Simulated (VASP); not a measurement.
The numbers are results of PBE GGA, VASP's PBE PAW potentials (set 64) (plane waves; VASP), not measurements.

VASP input:

POSCAR:
```
NaBi
1
    3.4052000000     0.0000000000     0.0000000000
    0.0000000000     3.4052000000     0.0000000000
    0.0000000000     0.0000000000     4.8671400000
Na Bi
1 1
Direct
  0.5000000000   0.5000000000   0.5000000000
  0.0000000000   0.0000000000   0.0000000000
```

KPOINTS:
```
Automatic mesh
0
Gamma
10 10 7
0 0 0
```

### INCAR
```
# general
SYSTEM  = NaBi
PREC    = Accurate
ENCUT   = 400
LREAL   = .FALSE.
LASPH   = .TRUE.   # aspherical one-centre terms

# electronic loop
EDIFF   = 1E-6
NELM    = 100   # most electronic steps
ALGO    = Normal
LMAXMIX = 4

# smearing
ISMEAR  = -1
SIGMA   = 0.05

# functional
GGA     = PE   # PBE

# ions
ISIF    = 2   # forces and stress, cell fixed

# output
LWAVE   = .FALSE.
LCHARG  = .FALSE.
```

POTCAR, in this order: Na_pv Bi_d (PBE.64 set). Program: vasp_std.

What VASP printed:

**OSZICAR**
```
       N       E                     dE             d eps       ncg     rms          rms(c)
DAV:   1     0.172557144904E+03    0.17256E+03   -0.10812E+04  2520   0.146E+03
DAV:   2     0.462899357732E+01   -0.16793E+03   -0.16649E+03  2618   0.382E+02
DAV:   3    -0.562489921594E+01   -0.10254E+02   -0.10204E+02  3213   0.115E+02
DAV:   4    -0.583804332881E+01   -0.21314E+00   -0.21313E+00  2973   0.186E+01
DAV:   5    -0.584746699890E+01   -0.94237E-02   -0.94235E-02  3733   0.314E+00    0.927E-01
DAV:   6    -0.582517469933E+01    0.22292E-01   -0.17585E-02  3257   0.181E+00    0.541E-01
DAV:   7    -0.581392236128E+01    0.11252E-01   -0.28937E-02  2961   0.200E+00    0.141E-01
DAV:   8    -0.581411440704E+01   -0.19205E-03   -0.21948E-03  2912   0.643E-01    0.249E-02
DAV:   9    -0.581410020122E+01    0.14206E-04   -0.12402E-04  3480   0.163E-01    0.689E-03
DAV:  10    -0.581410082520E+01   -0.62398E-06   -0.54609E-06  2961   0.209E-02
   1 F= -.58141008E+01 E0= -.58105673E+01  d E =-.706698E-02
```

**OUTCAR**
```
------------------------ aborting loop because EDIFF is reached ----------------------------------------
  FORCE on cell =-STRESS in cart. coord.  units (eV):
  Direction    XX          YY          ZZ          XY          YZ          ZX
  --------------------------------------------------------------------------------------
  Total        0.4261601      0.4261601      0.1549508      0.0000000      0.0000000     -0.0000000
  in kB       12.0982981     12.0982981      4.3989135      0.0000000      0.0000000     -0.0000000
  external PRESSURE =       9.5318366 kB  Pullay stress =       0.0000000 kB
  volume of cell :       56.44
      direct lattice vectors                 reciprocal lattice vectors
     3.405200000  0.000000000  0.000000000     0.293668507  0.000000000  0.000000000
     0.000000000  3.405200000  0.000000000     0.000000000  0.293668507  0.000000000
     0.000000000  0.000000000  4.867140000     0.000000000  0.000000000  0.205459469
  FREE ENERGIE OF THE ION-ELECTRON SYSTEM (eV)
  ---------------------------------------------------
  free  energy   TOTEN  =        -5.8141008252 eV

  energy  without entropy=       -5.8070338492  energy(sigma->0) =       -5.81056734
```
(Selected blocks of OUTCAR.)

The structure comes from a computed database's NaBi entry (P4/mmm); how it stands against other phases isn't given here. The cell was not relaxed at this level. The run is one of a series of settings (ISMEAR = -1, SIGMA = 0.05 against the base run), some of them coarse on purpose.
